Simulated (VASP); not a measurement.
# LaAgB (LaAgB in the AlB2 type) (P-6m2) in VASP: single point with PBE

Aim: the single point of LaAgB (LaAgB in the AlB2 type) with PBE.

Everything below comes from runs of VASP 6.6.1. Logs are shortened: lines on timing, memory, paths and dates and some standing lists are left out, and cuts for length are marked.

## 1. The cell of the first run

It takes space group P-6m2 (No. 187, hexagonal). The conventional cell has a = 4.065 Å, b = 4.065 Å, c = 4.268 Å, α = 90.00°, β = 90.00°, γ = 120.00°. La (site symmetry -6m2) has 6 B at 3.17 Å and 6 Ag at 3.17 Å and 6 La at 4.06 Å within 4.2 Å. Within 3.1 Å of B (site symmetry -6m2) lie 3 Ag at 2.35 Å. Within 3.1 Å of Ag (site symmetry -6m2) lie 3 B at 2.35 Å.

## 2. Single point, PBE

Input file INCAR:

```
SYSTEM = LaAgB
ALGO = Fast
EDIFF = 1E-6
ENCUT = 520
GGA = PE
ISIF = 2
ISMEAR = 0
LASPH = .True.
LCHARG = .False.
LREAL = .False.
LWAVE = .False.
NBANDS = 20
NELM = 60
PREC = Accurate
SIGMA = 0.1
```

Input file KPOINTS:

```
k-points
0
Gamma
  6 6 4
  0 0 0
```

Input file POSCAR:

```
LaAgB
1.0
    4.0648500000      0.0000000000      0.0000000000
   -2.0324300000      3.5202700000      0.0000000000
    0.0000000000      0.0000000000      4.2681000000
La B Ag
1 1 1
Direct
    0.0000000000      0.0000000000      0.0000000000
    0.3333333300      0.6666666700      0.5000000000
    0.6666666700      0.3333333300      0.5000000000
```

Potentials or basis: VASP PAW PBE potentials, release 64 (La, B, Ag).

Launch:

```
cat potpaw_PBE.64/La/POTCAR potpaw_PBE.64/B/POTCAR potpaw_PBE.64/Ag/POTCAR > POTCAR
mpirun -np 1 vasp_std > vasp.out
```

OUTCAR:

```text
SYSTEM = LaAgB
   EDIFF = 1E-6
   ENCUT = 520
   GGA = PE
   ISIF = 2
   ISMEAR = 0
   LASPH = .True.
   LREAL = .False.
   NELM = 60
   PREC = Accurate

 ion  position               nearest neighbor table
   1  0.000  0.000  0.000-   3 3.17   3 3.17   3 3.17   3 3.17   3 3.17   3 3.17
   2  0.333  0.667  0.500-   3 2.35   3 2.35   3 2.35
   3  0.667  0.333  0.500-   2 2.35   2 2.35   2 2.35   1 3.17   1 3.17   1 3.17   1 3.17   1 3.17
                             1 3.17

  LATTYP: Found a hexagonal cell.
 ALAT       =     4.0648500000
 C/A-ratio  =     1.0500018451

  Lattice vectors:

 A1 = (   4.0648500000,   0.0000000000,   0.0000000000)
 A2 = (  -2.0324300000,   3.5202700000,   0.0000000000)
 A3 = (   0.0000000000,   0.0000000000,   4.2681000000)

Analysis of symmetry for initial positions (statically):
=====================================================================
 Subroutine PRICEL returns:
 Original cell was already a primitive cell.

 Routine SETGRP: Setting up the symmetry group for a
 hexagonal supercell.

 Subroutine GETGRP returns: Found 12 space group operations
 (whereof 12 operations were pure point group operations)
 out of a pool of 24 trial point group operations.

The static configuration has the point symmetry D_3h.

Analysis of symmetry for dynamics (positions and initial velocities):
=====================================================================
 Subroutine PRICEL returns:
 Original cell was already a primitive cell.

 Routine SETGRP: Setting up the symmetry group for a
 hexagonal supercell.

 Subroutine GETGRP returns: Found 12 space group operations
 (whereof 12 operations were pure point group operations)
 out of a pool of 24 trial point group operations.

The dynamic configuration has the point symmetry D_3h.

 Subroutine INISYM returns: Found 12 space group operations
 (whereof 12 operations are pure point group operations),
 and found     1 'primitive' translations

----------------------------------------------------------------------------------------

                                     Primitive cell

  volume of cell :      61.0738

  direct lattice vectors                    reciprocal lattice vectors
     4.064850000  0.000000000  0.000000000     0.246011538  0.142034909  0.000000000
    -2.032430000  3.520270000  0.000000000     0.000000000  0.284069120  0.000000000
     0.000000000  0.000000000  4.268100000     0.000000000  0.000000000  0.234296291

  length of vectors
     4.064850000  4.064858248  4.268100000     0.284069696  0.284069120  0.234296291

  position of ions in fractional coordinates (direct lattice)
     0.000000000  0.000000000  0.000000000
     0.333333330  0.666666670  0.500000000
     0.666666670  0.333333330  0.500000000

  ion indices of the primitive-cell ions
   primitive index   ion index
                 1           1
                 2           2
                 3           3

----------------------------------------------------------------------------------------

 KPOINTS: k-points

Automatic generation of k-mesh.
 Grid dimensions read from file:
 generate k-points for:    6    6    4

 Generating k-lattice:

  Cartesian coordinates                     Fractional coordinates (reciprocal lattice)
     0.041001923  0.023672485  0.000000000     0.166666667  0.000000000  0.000000000
     0.000000000  0.047344853  0.000000000     0.000000000  0.166666667  0.000000000
     0.000000000  0.000000000  0.058574073     0.000000000  0.000000000  0.250000000

  Length of vectors
     0.047344949  0.047344853  0.058574073

  Shift w.r.t. Gamma in fractional coordinates (k-lattice)
     0.000000000  0.000000000  0.000000000

 Subroutine IBZKPT returns following result:
 ===========================================

 Found     21 irreducible k-points:

 Following reciprocal coordinates:
            Coordinates               Weight
  0.000000  0.000000  0.000000      1.000000
  0.166667  0.000000  0.000000      6.000000
  0.333333 -0.000000  0.000000      6.000000
  0.500000 -0.000000  0.000000      3.000000
  0.166667  0.166667  0.000000      6.000000
  0.333333  0.166667  0.000000     12.000000
[... 13 lines left out ...]
  0.333333  0.166667  0.500000     12.000000
  0.333333  0.333333  0.500000      2.000000
   k-points           NKPTS =     21   k-points in BZ     NKDIM =     21   number of bands    NBANDS=     20
   number of dos      NEDOS =    301   number of ions     NIONS =      3
   total plane-waves  NPLWV =  28800
   dimension x,y,z NGX =    30 NGY =   30 NGZ =   32
   dimension x,y,z NGXF=    60 NGYF=   60 NGZF=   64
   ions per type =               1   1   1
   NGX,Y,Z   is equivalent  to a cutoff of  12.27, 12.27, 12.46 a.u.
   NGXF,Y,Z  is equivalent  to a cutoff of  24.54, 24.54, 24.93 a.u.
 SYSTEM =  LaAgB
   PREC   = accura    normal or accurate (medium, high low for compatibility)
   ISTART =      0    job   : 0-new  1-cont  2-samecut
   ICHARG =      2    charge: 1-file 2-atom 10-const
   ISPIN  =      1    spin polarized calculation?
   LNONCOLLINEAR =      F non collinear calculations
   LSORBIT =      F    spin-orbit coupling
   LASPH  =      T    aspherical Exc in radial PAW
   ENCUT  =  520.0 eV  38.22 Ry    6.18 a.u.   7.56  7.56  7.94*2*pi/ulx,y,z
   NELM   =     60;   NELMIN=  2; NELMDL= -5     # of ELM steps
   EDIFF  = 0.1E-05   stopping-criterion for ELM
   LREAL  =      F    real-space projection
   EDIFFG = 0.1E-04   stopping-criterion for IOM
   NSW    =      0    number of steps for IOM
   IBRION =     -1    ionic relax: 0-MD 1-quasi-New 2-CG
   NFREE  =      0    steps in history (QN), initial steepest desc. (CG)
   ISIF   =      2    stress and relaxation
   ISYM   =      2    0-nonsym 1-usesym 2-fastsym
   POTIM  = 0.5000    time-step for ionic-motion
   TEBEG  =    0.0;   TEEND  =   0.0 temperature during run
   PSTRESS=    0.0 pullay stress
   NELECT =      25.0000    total number of electrons
   NUPDOWN=      -1.0000    fix difference up-down
   EMIN   =  10.00;   EMAX   =-10.00  energy-range for DOS
   EFERMI =   0.00;   METHOD = LEGACY
   ISMEAR =     0;   SIGMA  =   0.10  broadening in eV -4-tet -1-fermi 0-gaus
   EFERMI_NEDOS =   21; number of points for ismear=-14 and -15
   IALGO  =     68    algorithm
   IMIX   =      4    mixing-type and parameters
     AMIX     =   0.40;   BMIX     =  1.00
     AMIX_MAG =   1.60;   BMIX_MAG =  1.00
  volume/ion in A,a.u.               =      20.36       137.38
  Fermi-wavevector in a.u.,A,eV,Ry     =   1.215542  2.297040 20.103169  1.477541
  Thomas-Fermi vector in A             =   2.350925
   LORBIT       =      0    0 simple, 1 ext, 2 COOP (PROOUT), +10 PAW based schemes
   GGA     = PE    functional components
   LHFCALC =     F    Hartree Fock is set to
   AEXX    =    0.0000 exact exchange contribution
   IVDW    =     0    specifies the selected vdW correction
   LEPSILON=     F    determine dielectric tensor
   LRPA    =     F    only Hartree local field effects (RPA)
 non-spin polarized calculation
 RMM-DIIS sequential band-by-band and
 Gauss-broadening in eV      SIGMA  =   0.10
  energy-cutoff  :      520.00
  volume of cell :       61.07
 maximum number of plane-waves:      1664
   NGX = 15   NGY = 15   NGZ = 15

 number of electron      25.0000002 magnetization

 Free energy of the ion-electron system (eV)
  ---------------------------------------------------
  ext. energy  EPLUGINS =         0.00000000
  ---------------------------------------------------
  free energy    TOTEN  =       -13.85297848 eV

  energy without entropy =      -13.84057612  energy(sigma->0) =      -13.84677730

 E-fermi :   7.7525     XC(G=0): -10.6593

 val. band max:        7.7351446425   @ k =   0.1667   0.1667   0.5000
 cond. band min:       7.7665415367   @ k =   0.1667   0.0000   0.0000
 fundamental gap:      0.0313968942
 Fermi energy:         7.7525394935

 k-point     1 :       0.0000    0.0000    0.0000
  band No.  band energies     occupation
      1     -24.7457      2.00000
      2      -8.3729      2.00000
      3      -8.2477      2.00000
      4      -8.2477      2.00000
      5      -0.1854      2.00000
      6       2.1266      2.00000
[... 12 lines left out ...]
     19      10.1104      0.00000
     20      10.2641      0.00000

 k-point     2 :       0.1667    0.0000    0.0000
  band No.  band energies     occupation
      1     -24.7324      2.00000
      2      -8.4118      2.00000
      3      -8.3558      2.00000
      4      -8.2802      2.00000
      5       0.1412      2.00000
      6       2.0811      2.00000
[... 12 lines left out ...]
     19      10.1301      0.00000
     20      10.3903      0.00000

 k-point     3 :       0.3333   -0.0000    0.0000
  band No.  band energies     occupation
      1     -24.7055      2.00000
      2      -8.7167      2.00000
      3      -8.3441      2.00000
      4      -8.3211      2.00000
      5       0.7422      2.00000
      6       2.2240      2.00000
[... 12 lines left out ...]
     19      10.1696      0.00000
     20      10.2839      0.00000

 k-point     4 :       0.5000   -0.0000    0.0000
  band No.  band energies     occupation
      1     -24.6920      2.00000
      2      -8.8594      2.00000
      3      -8.3756      2.00000
      4      -8.3034      2.00000
      5       0.9281      2.00000
      6       2.5032      2.00000
[... 12 lines left out ...]
     19      10.1892      0.00000
     20      10.6052      0.00000

 k-point     5 :       0.1667    0.1667    0.0000
  band No.  band energies     occupation
      1     -24.7123      2.00000
      2      -8.6130      2.00000
      3      -8.3610      2.00000
      4      -8.3298      2.00000
      5       0.6157      2.00000
      6       2.0804      2.00000
[... 12 lines left out ...]
     19      10.1660      0.00000
     20      10.3211      0.00000
[... 284 lines left out ...]
      6       2.3707      2.00000
[... 12 lines left out ...]
     19      10.1964      0.00000
     20      10.2378      0.00000

 k-point    19 :       0.1667    0.1667    0.5000
  band No.  band energies     occupation
      1     -24.6972      2.00000
      2      -8.6377      2.00000
      3      -8.5538      2.00000
      4      -8.3407      2.00000
      5       0.7531      2.00000
      6       2.2723      2.00000
[... 12 lines left out ...]
     19      10.1542      0.00000
     20      10.2034      0.00000

 k-point    20 :       0.3333    0.1667    0.5000
  band No.  band energies     occupation
      1     -24.6785      2.00000
      2      -8.7130      2.00000
      3      -8.5690      2.00000
      4      -8.4386      2.00000
      5       0.8078      2.00000
      6       2.4408      2.00000
[... 12 lines left out ...]
     19      10.1828      0.00000
     20      10.2121      0.00000

 k-point    21 :       0.3333    0.3333    0.5000
  band No.  band energies     occupation
      1     -24.6722      2.00000
      2      -8.6330      2.00000
      3      -8.6093      2.00000
      4      -8.5466      2.00000
      5       0.9423      2.00000
      6       2.5600      2.00000
[... 12 lines left out ...]
     19      10.1499      0.00000
     20      10.1717      0.00000

------------------------ aborting loop because EDIFF is reached ----------------------------------------

  FORCE on cell =-STRESS in cart. coord.  units (eV):
  Direction    XX          YY          ZZ          XY          YZ          ZX
  --------------------------------------------------------------------------------------
  -------------------------------------------------------------------------------------
  Total       -0.4691292     -0.4691309     -0.3437941      0.0000007     -0.0000000      0.0000000
  in kB      -12.3068788    -12.3069252     -9.0189060      0.0000175     -0.0000000      0.0000000
  external PRESSURE =     -11.2109033 kB  Pullay stress =       0.0000000 kB

 VOLUME and BASIS-vectors are now :
 -----------------------------------------------------------------------------
  energy-cutoff  :      520.00
  volume of cell :       61.07
      direct lattice vectors                 reciprocal lattice vectors
     4.064850000  0.000000000  0.000000000     0.246011538  0.142034909  0.000000000
    -2.032430000  3.520270000  0.000000000     0.000000000  0.284069120  0.000000000
     0.000000000  0.000000000  4.268100000     0.000000000  0.000000000  0.234296291

 POSITION                                       TOTAL-FORCE (eV/Angst)
 -----------------------------------------------------------------------------------
      0.00000      0.00000      0.00000         0.000000      0.000000      0.000000
     -0.00000      2.34685      2.13405         0.000000     -0.000000      0.000000
      2.03242      1.17342      2.13405        -0.000000     -0.000000      0.000000
 -----------------------------------------------------------------------------------
    total drift:                                0.000010      0.000025      0.000000

  FREE ENERGIE OF THE ION-ELECTRON SYSTEM (eV)
  ---------------------------------------------------
  free  energy   TOTEN  =       -13.8529784780 eV

  energy  without entropy=      -13.8405761164  energy(sigma->0) =      -13.84677730
```

Wall time 79 s (1 thread of AMD EPYC 7R13 (Zen 3), shared host); peak memory 0.17 GiB.

What came out:

| Quantity | Value |
| --- | --- |
| Free energy | -13.8530 eV |
| Pressure | -1.1 GPa |

Stress tensor (GPa, compression positive):
```
-1.23  0.00  0.00
 0.00 -1.23  0.00
 0.00  0.00 -0.90
```

Levels at points of the mesh, in eV from the Fermi level:
| k point | band 11 | band 12 | band 13 | band 14 | band 15 | band 16 |
| --- | --- | --- | --- | --- | --- | --- |
| (0.00, 0.00, 0.00) | 0.33 | 0.45 | 0.47 | 0.47 | 1.67 | 2.32 |
| (0.50, 0.00, 0.00) | -3.34 | -0.27 | 0.19 | 0.54 | 1.84 | 2.16 |
| (0.00, 0.00, 0.50) | -3.05 | 1.48 | 1.48 | 1.54 | 2.18 | 2.28 |
| (0.50, 0.00, 0.50) | -2.62 | -1.08 | -1.06 | 0.78 | 2.16 | 2.16 |

Caveat: the k points lie up to 0.37 Å⁻¹ apart; spin-orbit coupling is left out, which moves the levels of the heavy elements.
